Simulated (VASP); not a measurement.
Calculation: vdW-DF2, VASP's PBE PAW potentials (set 64) (plane waves; VASP).

Input for VASP

### KPOINTS
```
Automatic mesh
0
gamma
 11 11 11
```

INCAR:
```
# general
SYSTEM  =RuAl
PREC    =Accurate
ENCUT   =520
LREAL   =.False.
LASPH   =.True.

# electronic loop
EDIFF   =1E-6
NELM    =100
ALGO    =Normal
LMAXMIX =4

# smearing
ISMEAR  =1
SIGMA   =0.1

# functional
GGA     =ML
LUSE_VDW=.True.
AGGAC   =0.0
ZAB_VDW =-1.8867

# ions
IBRION  =2
NSW     =60
ISIF    =3
EDIFFG  =-0.01

# output
LWAVE   =.False.
LCHARG  =.False.
```

File POSCAR:
```
RuAl
1
    2.9900000000     0.0000000000     0.0000000000
    0.0000000000     2.9900000000     0.0000000000
    0.0000000000     0.0000000000     2.9900000000
Al Ru
1 1
Direct
  0.5000000000   0.5000000000   0.5000000000
  0.0000000000   0.0000000000   0.0000000000
```

POTCAR, in this order: Al Ru_pv (PBE.64 set). Program: vasp_std.

Output

File OUTCAR:
```
 ion  position               nearest neighbor table
   1  0.500  0.500  0.500-   2 2.59   2 2.59   2 2.59   2 2.59   2 2.59   2 2.59   2 2.59   2 2.59
  LATTYP: Found a simple cubic cell.
 ALAT       =     2.9900000000
 Subroutine PRICEL returns:
 Original cell was already a primitive cell.
 Subroutine GETGRP returns: Found 48 space group operations
The static configuration has the point symmetry O_h .
The dynamic configuration has the point symmetry O_h .
 Subroutine INISYM returns: Found 48 space group operations
 Subroutine IBZKPT returns following result:
 Found     56 irreducible k-points:

 Following reciprocal coordinates:
            Coordinates               Weight
  0.000000  0.000000  0.000000      1.000000
  0.090909  0.000000  0.000000      6.000000
  0.181818  0.000000  0.000000      6.000000
  0.272727  0.000000  0.000000      6.000000
  0.363636  0.000000  0.000000      6.000000
  0.454545  0.000000  0.000000      6.000000
  0.090909  0.090909  0.000000     12.000000
  0.181818  0.090909  0.000000     24.000000
  0.272727  0.090909  0.000000     24.000000
  0.363636  0.090909  0.000000     24.000000
  0.454545  0.090909  0.000000     24.000000
  0.181818  0.181818  0.000000     12.000000
  0.272727  0.181818  0.000000     24.000000
  0.363636  0.181818  0.000000     24.000000
  0.454545  0.181818  0.000000     24.000000
  0.272727  0.272727  0.000000     12.000000
  0.363636  0.272727  0.000000     24.000000
  0.454545  0.272727  0.000000     24.000000
  0.363636  0.363636  0.000000     12.000000
  0.454545  0.363636  0.000000     24.000000
  0.454545  0.454545  0.000000     12.000000
  0.090909  0.090909  0.090909      8.000000
  0.181818  0.090909  0.090909     24.000000
  0.272727  0.090909  0.090909     24.000000
  0.363636  0.090909  0.090909     24.000000
  0.454545  0.090909  0.090909     24.000000
  0.181818  0.181818  0.090909     24.000000
  0.272727  0.181818  0.090909     48.000000
  0.363636  0.181818  0.090909     48.000000
  0.454545  0.181818  0.090909     48.000000
  0.272727  0.272727  0.090909     24.000000
  0.363636  0.272727  0.090909     48.000000
  0.454545  0.272727  0.090909     48.000000
  0.363636  0.363636  0.090909     24.000000
  0.454545  0.363636  0.090909     48.000000
  0.454545  0.454545  0.090909     24.000000
  0.181818  0.181818  0.181818      8.000000
  0.272727  0.181818  0.181818     24.000000
  0.363636  0.181818  0.181818     24.000000
  0.454545  0.181818  0.181818     24.000000
   k-points           NKPTS =     56   k-points in BZ     NKDIM =     56   number of bands    NBANDS=     12
   number of dos      NEDOS =    301   number of ions     NIONS =      2
   total plane-waves  NPLWV =  13824
   dimension x,y,z NGX =    24 NGY =   24 NGZ =   24
   dimension x,y,z NGXF=    48 NGYF=   48 NGZF=   48
   ions per type =               1   1
   PREC   = accura    normal or accurate (medium, high low for compatibility)
   ISTART =      0    job   : 0-new  1-cont  2-samecut
   ICHARG =      2    charge: 1-file 2-atom 10-const
   ISPIN  =      1    spin polarized calculation?
   LNONCOLLINEAR =      F non collinear calculations
   LSORBIT =      F    spin-orbit coupling
   INIWAV =      1    electr: 0-lowe 1-rand  2-diag
   ENCUT  =  520.0 eV  38.22 Ry    6.18 a.u.   5.56  5.56  5.56*2*pi/ulx,y,z
   NELM   =    100;   NELMIN=  2; NELMDL= -5     # of ELM steps
   EDIFF  = 0.1E-05   stopping-criterion for ELM
   LREAL  =      F    real-space projection
   NLSPLINE    = F    spline interpolate recip. space projectors
   LMAXMIX     =    4 max onsite mixed and CHGCAR
   VOSKOWN=      0    Vosko Wilk Nusair interpolation
...
```

File OSZICAR:
```
       N       E                     dE             d eps       ncg     rms          rms(c)
DAV:   1     0.122027710228E+03    0.12203E+03   -0.94261E+03  1352   0.133E+03
DAV:   2    -0.588552027733E+01   -0.12791E+03   -0.12336E+03  1464   0.350E+02
DAV:   3    -0.828496256002E+01   -0.23994E+01   -0.23318E+01  1608   0.492E+01
DAV:   4    -0.831197429637E+01   -0.27012E-01   -0.26991E-01  1504   0.504E+00
DAV:   5    -0.831274575402E+01   -0.77146E-03   -0.77143E-03  1720   0.771E-01    0.109E+01
DAV:   6    -0.791753911741E+01    0.39521E+00   -0.25147E+00  1416   0.184E+01    0.224E+00
DAV:   7    -0.787043010097E+01    0.47109E-01   -0.19672E-01  1408   0.534E+00    0.210E+00
DAV:   8    -0.786332477782E+01    0.71053E-02   -0.17924E-02  1472   0.146E+00    0.136E-01
DAV:   9    -0.786344224445E+01   -0.11747E-03   -0.43056E-04  1792   0.199E-01    0.988E-02
DAV:  10    -0.786349287471E+01   -0.50630E-04   -0.10250E-04  1452   0.133E-01    0.104E-02
DAV:  11    -0.786349287355E+01    0.11553E-08   -0.16282E-06  1416   0.149E-02
   1 F= -.78634929E+01 E0= -.78631684E+01  d E =-.786349E+01
       N       E                     dE             d eps       ncg     rms          rms(c)
DAV:   1    -0.184173893663E+02   -0.10554E+02   -0.14143E+02  1360   0.170E+02    0.312E+01
DAV:   2    -0.108419507619E+02    0.75754E+01   -0.81806E+01  1404   0.995E+01    0.127E+01
DAV:   3    -0.777833007301E+01    0.30636E+01   -0.10165E+01  1368   0.318E+01    0.948E+00
DAV:   4    -0.779253861758E+01   -0.14209E-01   -0.16963E-01  1444   0.391E+00    0.729E+00
DAV:   5    -0.780817297095E+01   -0.15634E-01   -0.89656E-02  1452   0.187E+00    0.154E+00
DAV:   6    -0.780986159507E+01   -0.16886E-02   -0.73347E-03  1588   0.578E-01    0.300E-01
DAV:   7    -0.781008478968E+01   -0.22319E-03   -0.40494E-04  1608   0.176E-01    0.196E-02
DAV:   8    -0.781008925729E+01   -0.44676E-05   -0.11035E-05  1708   0.253E-02    0.719E-03
DAV:   9    -0.781009081192E+01   -0.15546E-05   -0.16700E-06  1080   0.140E-02    0.190E-03
DAV:  10    -0.781009066053E+01    0.15138E-06   -0.55887E-08   708   0.221E-03
   2 F= -.78100907E+01 E0= -.78101244E+01  d E =0.534022E-01
       N       E                     dE             d eps       ncg     rms          rms(c)
DAV:   1    -0.110415861397E+02   -0.32315E+01   -0.44978E+01  1372   0.906E+01    0.173E+01
DAV:   2    -0.826594709787E+01    0.27756E+01   -0.18471E+01  1372   0.496E+01    0.667E+00
DAV:   3    -0.794309430195E+01    0.32285E+00   -0.13937E+00  1376   0.136E+01    0.241E+00
DAV:   4    -0.793500358833E+01    0.80907E-02   -0.45538E-02  1460   0.236E+00    0.143E+00
DAV:   5    -0.793598119072E+01   -0.97760E-03   -0.18288E-02  1472   0.932E-01    0.320E-01
DAV:   6    -0.793647416025E+01   -0.49297E-03   -0.13229E-03  1612   0.372E-01    0.556E-02
DAV:   7    -0.793643157553E+01    0.42585E-04   -0.20867E-04  1512   0.158E-01    0.101E-02
DAV:   8    -0.793642899371E+01    0.25818E-05   -0.44139E-06  1588   0.199E-02    0.210E-03
DAV:   9    -0.793642894605E+01    0.47658E-07   -0.16610E-07   720   0.473E-03
   3 F= -.79364289E+01 E0= -.79362432E+01  d E =-.729361E-01
       N       E                     dE             d eps       ncg     rms          rms(c)
DAV:   1    -0.793713305977E+01   -0.70407E-03   -0.96910E-03  1364   0.137E+00    0.213E-01
DAV:   2    -0.793654765913E+01    0.58540E-03   -0.43230E-03  1388   0.767E-01    0.851E-02
DAV:   3    -0.793646080014E+01    0.86859E-04   -0.29796E-04  1380   0.201E-01    0.182E-02
DAV:   4    -0.793646351046E+01   -0.27103E-05   -0.23011E-05  1384   0.325E-02    0.314E-03
DAV:   5    -0.793646349385E+01    0.16614E-07   -0.97295E-07   908   0.993E-03
   4 F= -.79364635E+01 E0= -.79362751E+01  d E =-.729706E-01
```

File OUTCAR:
```
------------------------ aborting loop because EDIFF is reached ----------------------------------------
  FORCE on cell =-STRESS in cart. coord.  units (eV):
  Direction    XX          YY          ZZ          XY          YZ          ZX
  --------------------------------------------------------------------------------------
  Total       -0.0005442     -0.0005442     -0.0005442      0.0000000      0.0000000     -0.0000000
  in kB       -0.0305221     -0.0305221     -0.0305221      0.0000000      0.0000000     -0.0000000
  external PRESSURE =      -0.0305221 kB  Pullay stress =       0.0000000 kB
  volume of cell :       28.57
      direct lattice vectors                 reciprocal lattice vectors
     3.056925517 -0.000000000 -0.000000000     0.327126060  0.000000000 -0.000000000
    -0.000000000  3.056925517 -0.000000000     0.000000000  0.327126060 -0.000000000
     0.000000000  0.000000000  3.056925517     0.000000000  0.000000000  0.327126060
 POSITION                                       TOTAL-FORCE (eV/Angst)
 -----------------------------------------------------------------------------------
      1.52846      1.52846      1.52846        -0.000000     -0.000000      0.000000
      0.00000      0.00000      0.00000         0.000000      0.000000      0.000000
 -----------------------------------------------------------------------------------
    total drift:                                0.000000      0.000000      0.000000
  FREE ENERGIE OF THE ION-ELECTRON SYSTEM (eV)
  ---------------------------------------------------
  free  energy   TOTEN  =        -7.9364634938 eV

  energy  without entropy=       -7.9358981785  energy(sigma->0) =       -7.93627506

 reached required accuracy - stopping structural energy minimisation
```
(Selected blocks of OUTCAR.)

**CONTCAR**
```
RuAl
   1.00000000000000
     3.0569255171610048   -0.0000000000000000   -0.0000000000000000
    -0.0000000000000000    3.0569255171610048   -0.0000000000000000
     0.0000000000000000    0.0000000000000000    3.0569255171610048
  Al              Ru
     1     1
Direct
     0.5000000000000000    0.5000000000000000    0.5000000000000000
     0.0000000000000000    0.0000000000000000    0.0000000000000000
```

Energy and stress use the plane-wave basis of the starting cell.

The compound is RuAl in the CsCl type structure. This run relaxes it. Symmetry was kept, so distortions that lower it aren't found. The electron count is odd and the run is not spin-polarised, which forces a metal.
